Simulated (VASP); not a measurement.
# LuBi2ClO4 (P4/mmm) in VASP: single point with r2SCAN

Aim: the single point of LuBi2ClO4 with r2SCAN.

All numbers are computed with VASP 6.6.1; they aren't measurements. Logs are shortened: lines on timing, memory, paths and dates and some standing lists are left out, and cuts for length are marked.

**1. The cell of the first run**

It takes space group P4/mmm (No. 123, tetragonal). Conventional cell: a = 3.779 Å, b = 3.779 Å, c = 8.974 Å, α = 90.00°, β = 90.00°, γ = 90.00°. Lu (site symmetry 4/mmm) has 8 O at 2.30 Å within 3.0 Å. Within 2.9 Å of Bi (site symmetry 4mm) lie 4 O at 2.20 Å. Within 2.9 Å of O (site symmetry 2mm) lie 2 Bi at 2.20 Å and 2 Lu at 2.30 Å and 5 O at 2.62 to 2.67 Å. Cl (site symmetry 4/mmm) has 8 Bi at 3.37 Å and 8 O at 3.70 Å and 4 Cl at 3.78 Å and 2 Lu at 4.49 Å within 4.5 Å.

**2. Single point, r2SCAN**

POSCAR reads:

```
LuBi2ClO4
1.0
    3.7793490000      0.0000000000      0.0000000000
    0.0000000000      3.7793490000      0.0000000000
    0.0000000000      0.0000000000      8.9740840000
Lu Bi O Cl
1 2 4 1
Direct
    0.0000000000      0.0000000000      0.0000000000
    0.5000000000      0.5000000000      0.7293000000
    0.5000000000      0.5000000000      0.2707000000
    0.5000000000      0.0000000000      0.8540000000
    0.0000000000      0.5000000000      0.8540000000
    0.5000000000      0.0000000000      0.1460000000
    0.0000000000      0.5000000000      0.1460000000
    0.0000000000      0.0000000000      0.5000000000
```

INCAR.step1 reads:

```
PREC = Accurate
ENCUT = 520
ISMEAR = -1
SIGMA = 0.1
LREAL = False
LASPH = True
NELM = 80
NBANDS = 53
GGA = PE
ALGO = Normal
EDIFF = 1E-4
LWAVE = True
LCHARG = False
```

INCAR.step2 reads:

```
PREC = Accurate
ENCUT = 520
EDIFF = 1E-6
ISMEAR = -1
SIGMA = 0.1
LREAL = False
LASPH = True
NELM = 80
ALGO = Normal
ISIF = 2
LWAVE = False
LCHARG = True
METAGGA = R2SCAN
LMIXTAU = True
LELF = True
LVHAR = True
NBANDS = 53
ISTART = 1
```

KPOINTS reads:

```
Automatic mesh
0
Gamma
  8 8 4
```

Potentials or basis: VASP PAW PBE potentials, release 64 (Lu, Bi_d, O, Cl).

Launch:

```console
$ cat potpaw_PBE.64/Lu/POTCAR potpaw_PBE.64/Bi_d/POTCAR potpaw_PBE.64/O/POTCAR potpaw_PBE.64/Cl/POTCAR > POTCAR
$ cp INCAR.step1 INCAR
$ mpirun -np 1 vasp_std > vasp.out
$ cp INCAR.step2 INCAR
$ mpirun -np 1 vasp_std > vasp.out
```

OUTCAR:

```text
PREC = Accurate
   ENCUT = 520
   EDIFF = 1E-6
   ISMEAR = -1
   LREAL = False
   LASPH = True
   NELM = 80
   ISIF = 2
   METAGGA = R2SCAN
   ISTART = 1

 ion  position               nearest neighbor table
   1  0.000  0.000  0.000-   4 2.30   5 2.30   6 2.30   7 2.30   5 2.30   7 2.30   4 2.30   6 2.30
                             2 3.61   3 3.61   2 3.61   3 3.61   2 3.61   3 3.61   2 3.61   3 3.61
   2  0.500  0.500  0.729-   4 2.20   5 2.20   4 2.20   5 2.20   1 3.61   1 3.61   1 3.61   1 3.61

   3  0.500  0.500  0.271-   6 2.20   7 2.20   6 2.20   7 2.20   1 3.61   1 3.61   1 3.61   1 3.61

   4  0.500  0.000  0.854-   2 2.20   2 2.20   1 2.30   1 2.30
   5  0.000  0.500  0.854-   2 2.20   2 2.20   1 2.30   1 2.30
   6  0.500  0.000  0.146-   3 2.20   3 2.20   1 2.30   1 2.30
   7  0.000  0.500  0.146-   3 2.20   3 2.20   1 2.30   1 2.30
   8  0.000  0.000  0.500-

  LATTYP: Found a simple tetragonal cell.
 ALAT       =     3.7793490000
 C/A-ratio  =     2.3745052389

  Lattice vectors:

 A1 = (   3.7793490000,   0.0000000000,   0.0000000000)
 A2 = (   0.0000000000,   3.7793490000,   0.0000000000)
 A3 = (   0.0000000000,   0.0000000000,   8.9740840000)

Analysis of symmetry for initial positions (statically):
=====================================================================
 Subroutine PRICEL returns:
 Original cell was already a primitive cell.

 Routine SETGRP: Setting up the symmetry group for a
 simple tetragonal supercell.

 Subroutine GETGRP returns: Found 16 space group operations
 (whereof 16 operations were pure point group operations)
 out of a pool of 16 trial point group operations.

The static configuration has the point symmetry D_4h.

Analysis of symmetry for dynamics (positions and initial velocities):
=====================================================================
 Subroutine PRICEL returns:
 Original cell was already a primitive cell.

 Routine SETGRP: Setting up the symmetry group for a
 simple tetragonal supercell.

 Subroutine GETGRP returns: Found 16 space group operations
 (whereof 16 operations were pure point group operations)
 out of a pool of 16 trial point group operations.

The dynamic configuration has the point symmetry D_4h.

 Subroutine INISYM returns: Found 16 space group operations
 (whereof 16 operations are pure point group operations),
 and found     1 'primitive' translations

----------------------------------------------------------------------------------------

                                     Primitive cell

  volume of cell :     128.1811

  direct lattice vectors                    reciprocal lattice vectors
     3.779349000  0.000000000  0.000000000     0.264595834  0.000000000  0.000000000
     0.000000000  3.779349000  0.000000000     0.000000000  0.264595834  0.000000000
     0.000000000  0.000000000  8.974084000     0.000000000  0.000000000  0.111431986

  length of vectors
     3.779349000  3.779349000  8.974084000     0.264595834  0.264595834  0.111431986

  position of ions in fractional coordinates (direct lattice)
     0.000000000  0.000000000  0.000000000
     0.500000000  0.500000000  0.729300000
     0.500000000  0.500000000  0.270700000
     0.500000000  0.000000000  0.854000000
     0.000000000  0.500000000  0.854000000
     0.500000000  0.000000000  0.146000000
     0.000000000  0.500000000  0.146000000
     0.000000000  0.000000000  0.500000000

  ion indices of the primitive-cell ions
   primitive index   ion index
                 1           1
                 2           2
                 3           3
                 4           4
                 5           5
                 6           6
                 7           7
                 8           8

----------------------------------------------------------------------------------------

 KPOINTS: Automatic mesh

Automatic generation of k-mesh.
 Grid dimensions read from file:
 generate k-points for:    8    8    4

 Generating k-lattice:

  Cartesian coordinates                     Fractional coordinates (reciprocal lattice)
     0.033074479  0.000000000  0.000000000     0.125000000  0.000000000  0.000000000
     0.000000000  0.033074479  0.000000000     0.000000000  0.125000000  0.000000000
     0.000000000  0.000000000  0.027857996     0.000000000  0.000000000  0.250000000

  Length of vectors
     0.033074479  0.033074479  0.027857996

  Shift w.r.t. Gamma in fractional coordinates (k-lattice)
     0.000000000  0.000000000  0.000000000

 Subroutine IBZKPT returns following result:
 ===========================================

 Found     45 irreducible k-points:

 Following reciprocal coordinates:
            Coordinates               Weight
  0.000000  0.000000  0.000000      1.000000
  0.125000  0.000000  0.000000      4.000000
  0.250000  0.000000  0.000000      4.000000
  0.375000  0.000000  0.000000      4.000000
  0.500000  0.000000  0.000000      2.000000
  0.125000  0.125000  0.000000      4.000000
[... 16 lines left out ...]
  0.375000  0.125000  0.250000     16.000000
  0.500000  0.125000  0.250000      8.000000
 [... further k-points ...]
   k-points           NKPTS =     45   k-points in BZ     NKDIM =     45   number of bands    NBANDS=     53
   number of dos      NEDOS =    301   number of ions     NIONS =      8
   total plane-waves  NPLWV =  54880
   dimension x,y,z NGX =    28 NGY =   28 NGZ =   70
   dimension x,y,z NGXF=    56 NGYF=   56 NGZF=  140
   ions per type =               1   2   4   1
   NGX,Y,Z   is equivalent  to a cutoff of  12.32, 12.32, 12.97 a.u.
   NGXF,Y,Z  is equivalent  to a cutoff of  24.63, 24.63, 25.94 a.u.
 SYSTEM =  unknown system
   PREC   = accura    normal or accurate (medium, high low for compatibility)
   ISTART =      1    job   : 0-new  1-cont  2-samecut
   ICHARG =      0    charge: 1-file 2-atom 10-const
   ISPIN  =      1    spin polarized calculation?
   LNONCOLLINEAR =      F non collinear calculations
   LSORBIT =      F    spin-orbit coupling
   LASPH  =      T    aspherical Exc in radial PAW
   ENCUT  =  520.0 eV  38.22 Ry    6.18 a.u.   7.03  7.03 16.69*2*pi/ulx,y,z
   NELM   =     80;   NELMIN=  2; NELMDL=  0     # of ELM steps
   EDIFF  = 0.1E-05   stopping-criterion for ELM
   LREAL  =      F    real-space projection
[... 7 lines left out ...]
   TEBEG  =    0.0;   TEEND  =   0.0 temperature during run
   PSTRESS=    0.0 pullay stress
   NELECT =      86.0000    total number of electrons
   NUPDOWN=      -1.0000    fix difference up-down
   EMIN   =  10.00;   EMAX   =-10.00  energy-range for DOS
   EFERMI =   0.00;   METHOD = LEGACY
   ISMEAR =    -1;   SIGMA  =   0.10  broadening in eV -4-tet -1-fermi 0-gaus
   EFERMI_NEDOS =   21; number of points for ismear=-14 and -15
   IALGO  =     38    algorithm
   IMIX   =      4    mixing-type and parameters
     AMIX     =   0.40;   BMIX     =  1.00
     AMIX_MAG =   1.60;   BMIX_MAG =  1.00
  volume/ion in A,a.u.               =      16.02       108.13
  Fermi-wavevector in a.u.,A,eV,Ry     =   1.433176  2.708310 27.946288  2.053994
  Thomas-Fermi vector in A             =   2.552723
   LORBIT       =      0    0 simple, 1 ext, 2 COOP (PROOUT), +10 PAW based schemes
   METAGGA = R2SCAN    functional components
   LHFCALC =     F    Hartree Fock is set to
   AEXX    =    0.0000 exact exchange contribution
   IVDW    =     0    specifies the selected vdW correction
   LEPSILON=     F    determine dielectric tensor
   LRPA    =     F    only Hartree local field effects (RPA)
 non-spin polarized calculation
  energy-cutoff  :      520.00
  volume of cell :      128.18
 maximum number of plane-waves:      3492
   NGX = 15   NGY = 15   NGZ = 33

 number of electron      86.0000005 magnetization

 Free energy of the ion-electron system (eV)
  ---------------------------------------------------
  ext. energy  EPLUGINS =         0.00000000
  ---------------------------------------------------
  free energy    TOTEN  =      -202.58012112 eV

  energy without entropy =     -202.58011675  energy(sigma->0) =     -202.58011893

 E-fermi :   5.5754     XC(G=0): -11.4154

 val. band max:        4.4553313399   @ k =   0.5000   0.5000   0.0000
 cond. band min:       6.4268844712   @ k =   0.0000   0.0000   0.0000
 fundamental gap:      1.9715531313
 Fermi energy:         5.5753602070

 k-point     1 :       0.0000    0.0000    0.0000
  band No.  band energies     occupation
      1     -50.5384      2.00000
      2     -20.8992      2.00000
      3     -20.6256      2.00000
      4     -20.6256      2.00000
      5     -18.4652      2.00000
      6     -18.4550      2.00000
[... 45 lines left out ...]
     52      12.4374      0.00000
     53      12.8950      0.00000

 k-point     2 :       0.1250    0.0000    0.0000
  band No.  band energies     occupation
      1     -50.5377      2.00000
      2     -20.8828      2.00000
      3     -20.6833      2.00000
      4     -20.6237      2.00000
      5     -18.4470      2.00000
      6     -18.4415      2.00000
[... 45 lines left out ...]
     52      12.8229      0.00000
     53      13.3786      0.00000

 k-point     3 :       0.2500    0.0000    0.0000
  band No.  band energies     occupation
      1     -50.5363      2.00000
      2     -20.8426      2.00000
      3     -20.8163      2.00000
      4     -20.6189      2.00000
      5     -18.4072      2.00000
      6     -18.4067      2.00000
[... 45 lines left out ...]
     52      13.3122      0.00000
     53      13.8518      0.00000
[... 1065 lines left out ...]
 k-point    23 :       0.3750    0.1250    0.2500
  band No.  band energies     occupation
      1     -50.5341      2.00000
      2     -20.9393      2.00000
      3     -20.7845      2.00000
      4     -20.6718      2.00000
      5     -18.3592      2.00000
      6     -18.3572      2.00000
[... 45 lines left out ...]
     52      13.5213      0.00000
     53      14.2934      0.00000

 k-point    24 :       0.5000    0.1250    0.2500
  band No.  band energies     occupation
      1     -50.5335      2.00000
      2     -20.9891      2.00000
      3     -20.7671      2.00000
      4     -20.6699      2.00000
      5     -18.3514      2.00000
      6     -18.3139      2.00000
[... 45 lines left out ...]
     52      13.7175      0.00000
     53      14.1957      0.00000

 [... further k-points ...]
[... 5 lines left out ...]
  --------------------------------------------------------------------------------------
  -------------------------------------------------------------------------------------
  Total        5.0473456      5.0473456      4.2006404      0.0000000      0.0000000      0.0000000
  in kB       63.0883981     63.0883981     52.5051565      0.0000000      0.0000000      0.0000000
  external PRESSURE =      59.5606509 kB  Pullay stress =       0.0000000 kB

 VOLUME and BASIS-vectors are now :
 -----------------------------------------------------------------------------
  energy-cutoff  :      520.00
  volume of cell :      128.18
      direct lattice vectors                 reciprocal lattice vectors
     3.779349000  0.000000000  0.000000000     0.264595834  0.000000000  0.000000000
     0.000000000  3.779349000  0.000000000     0.000000000  0.264595834  0.000000000
     0.000000000  0.000000000  8.974084000     0.000000000  0.000000000  0.111431986

 POSITION                                       TOTAL-FORCE (eV/Angst)
 -----------------------------------------------------------------------------------
      0.00000      0.00000      0.00000        -0.000000     -0.000000      0.000000
      1.88967      1.88967      6.54480        -0.000000      0.000000     -0.829068
      1.88967      1.88967      2.42928         0.000000      0.000000      0.829068
      1.88967      0.00000      7.66387        -0.000000     -0.000000     -0.183738
      0.00000      1.88967      7.66387        -0.000000     -0.000000     -0.183738
      1.88967      0.00000      1.31022        -0.000000     -0.000000      0.183738
      0.00000      1.88967      1.31022        -0.000000     -0.000000      0.183738
      0.00000      0.00000      4.48704        -0.000000     -0.000000      0.000000
 -----------------------------------------------------------------------------------
    total drift:                               -0.000000      0.000000      0.000000

  FREE ENERGIE OF THE ION-ELECTRON SYSTEM (eV)
  ---------------------------------------------------
  free  energy   TOTEN  =      -202.5801211154 eV

  energy  without entropy=     -202.5801167479  energy(sigma->0) =     -202.58011893
```

Run time: 18 min. Hardware: 1 thread of Intel Xeon (Emerald Rapids), shared host; peak memory 0.45 GiB.

Results:

* Free energy: -202.5801 eV
* Pressure: 6.0 GPa
* Largest force: 0.829 eV/Å
* Band gap on the k mesh: 1.97 eV (least direct gap 2.17 eV)

Forces on the atoms (eV/Å):
```
Lu   0.000  0.000  0.000
Bi   0.000  0.000 -0.829
Bi   0.000  0.000  0.829
O    0.000  0.000 -0.184
O    0.000  0.000 -0.184
O    0.000  0.000  0.184
O    0.000  0.000  0.184
Cl   0.000  0.000  0.000
```

Caveat: the cell stands under pressure; the PAW data sets were made with another functional, which shifts forces and pressure a little; spin-orbit coupling is left out, which moves the levels of the heavy elements.
